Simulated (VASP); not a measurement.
OSZICAR of a VASP run on AlGa$_{7}$As$_{8}$ (ordered alloy cell):

### OSZICAR
```
       N       E                     dE             d eps       ncg     rms          rms(c)
DAV:   1     0.167520124325E+04    0.16752E+04   -0.16886E+01  1784   0.286E+01    0.382E+00
DAV:   2     0.167497418699E+04   -0.22706E+00   -0.10102E+01  1288   0.129E+01    0.774E+00
DAV:   3     0.167455552672E+04   -0.41866E+00   -0.51141E-01  1632   0.377E+00    0.860E+00
DAV:   4     0.167667947576E+04    0.21239E+01   -0.24652E-01  1368   0.153E+00    0.702E+00
DAV:   5     0.167981500376E+04    0.31355E+01   -0.44863E-01  1312   0.223E+00    0.415E+00
DAV:   6     0.168051769738E+04    0.70269E+00   -0.15271E-01  1368   0.120E+00    0.358E+00
DAV:   7     0.168084550820E+04    0.32781E+00   -0.21870E-02  1528   0.549E-01    0.304E+00
DAV:   8     0.168109894829E+04    0.25344E+00   -0.21493E-02  1360   0.587E-01    0.217E+00
DAV:   9     0.168139065975E+04    0.29171E+00   -0.14308E-02  1504   0.436E-01    0.138E+00
DAV:  10     0.168130962972E+04   -0.81030E-01   -0.21256E-03  1416   0.224E-01    0.146E+00
DAV:  11     0.168199372741E+04    0.68410E+00   -0.17302E-02  1384   0.628E-01    0.323E-01
DAV:  12     0.168223626191E+04    0.24253E+00   -0.14449E-02  1536   0.466E-01    0.393E-01
DAV:  13     0.168223543451E+04   -0.82739E-03   -0.23138E-03  1424   0.190E-01    0.445E-01
DAV:  14     0.168215363617E+04   -0.81798E-01   -0.31375E-04  1640   0.830E-02    0.332E-01
DAV:  15     0.168211874350E+04   -0.34893E-01   -0.19476E-04  1352   0.549E-02    0.208E-01
DAV:  16     0.168209996066E+04   -0.18783E-01   -0.30944E-04  1504   0.145E-01    0.437E-02
DAV:  17     0.168213381685E+04    0.33856E-01   -0.26781E-04  1384   0.828E-02    0.116E-01
DAV:  18     0.168212969401E+04   -0.41228E-02   -0.21039E-05  1544   0.264E-02    0.118E-01
DAV:  19     0.168213358561E+04    0.38916E-02   -0.40269E-06  1128   0.202E-02    0.123E-01
DAV:  20     0.168212410911E+04   -0.94765E-02   -0.75206E-06  1128   0.344E-02    0.107E-01
DAV:  21     0.168206497082E+04   -0.59138E-01   -0.10317E-04  1392   0.957E-02    0.500E-02
DAV:  22     0.168205256807E+04   -0.12403E-01   -0.23960E-05  1496   0.543E-02    0.409E-02
DAV:  23     0.168205129085E+04   -0.12772E-02   -0.49303E-06  1192   0.298E-02    0.312E-02
DAV:  24     0.168206177556E+04    0.10485E-01   -0.48511E-06  1248   0.399E-02    0.177E-02
DAV:  25     0.168205619508E+04   -0.55805E-02   -0.32831E-06  1096   0.213E-02    0.772E-03
DAV:  26     0.168205519376E+04   -0.10013E-02   -0.28140E-06  1104   0.726E-03    0.300E-03
DAV:  27     0.168205464538E+04   -0.54838E-03   -0.45664E-07   816   0.311E-03    0.167E-03
DAV:  28     0.168205432975E+04   -0.31563E-03   -0.21127E-07   808   0.303E-03    0.311E-03
DAV:  29     0.168205392809E+04   -0.40166E-03   -0.10282E-07   792   0.182E-03    0.282E-03
DAV:  30     0.168205283074E+04   -0.10973E-02   -0.12004E-07   784   0.505E-03    0.221E-03
DAV:  31     0.168205298396E+04    0.15322E-03   -0.47009E-08   776   0.221E-03    0.194E-03
DAV:  32     0.168205324223E+04    0.25827E-03   -0.17146E-08   792   0.125E-03    0.102E-03
DAV:  33     0.168205321318E+04   -0.29050E-04   -0.12712E-08   784   0.732E-04    0.959E-04
DAV:  34     0.168205331587E+04    0.10269E-03   -0.37570E-09   752   0.346E-04    0.916E-04
DAV:  35     0.168205349144E+04    0.17557E-03   -0.24403E-09   768   0.391E-04    0.414E-04
DAV:  36     0.168205349961E+04    0.81751E-05   -0.21074E-09   752   0.376E-04    0.201E-04
DAV:  37     0.168205353735E+04    0.37738E-04   -0.12320E-09   768   0.303E-04    0.684E-05
DAV:  38     0.168205354772E+04    0.10365E-04   -0.69799E-10   768   0.146E-04    0.297E-05
DAV:  39     0.168205356217E+04    0.14458E-04   -0.33639E-10   768   0.931E-05    0.307E-05
DAV:  40     0.168205356382E+04    0.16486E-05   -0.16735E-10   768   0.699E-05    0.154E-05
DAV:  41     0.168205357197E+04    0.81458E-05   -0.89474E-11   768   0.916E-05    0.504E-05
DAV:  42     0.168205356761E+04   -0.43588E-05   -0.51407E-11   768   0.537E-05    0.275E-05
DAV:  43     0.168205356363E+04   -0.39778E-05   -0.53076E-11   768   0.462E-05    0.209E-05
DAV:  44     0.168205356151E+04   -0.21165E-05   -0.15296E-11   768   0.280E-05    0.132E-05
DAV:  45     0.168205356040E+04   -0.11096E-05   -0.10756E-11   768   0.188E-05    0.162E-05
DAV:  46     0.168205355105E+04   -0.93559E-05    0.91535E-12   752   0.145E-05    0.680E-06
DAV:  47     0.168205355017E+04   -0.87666E-06   -0.51324E-12   752   0.161E-05
   1 F= 0.16820536E+04 E0= 0.16820536E+04  d E =-.249967E-14
```

Question: Which electronic solver shows in the log?

Answer: It is blocked Davidson (ALGO = Normal, or the opening steps of other solvers). The INCAR had ALGO = Normal.

Question: Can the final energy be trusted as converged?

Answer: Self-consistency was reached. It stopped with EDIFF = 1E-6, NELM = 200 (modified Becke-Johnson potential (mBJ), plane waves, VASP's PBE PAW potentials (set 64)). mBJ is a potential without an energy functional, so only the levels count.

The cell's shape comes from a PBE relaxation.
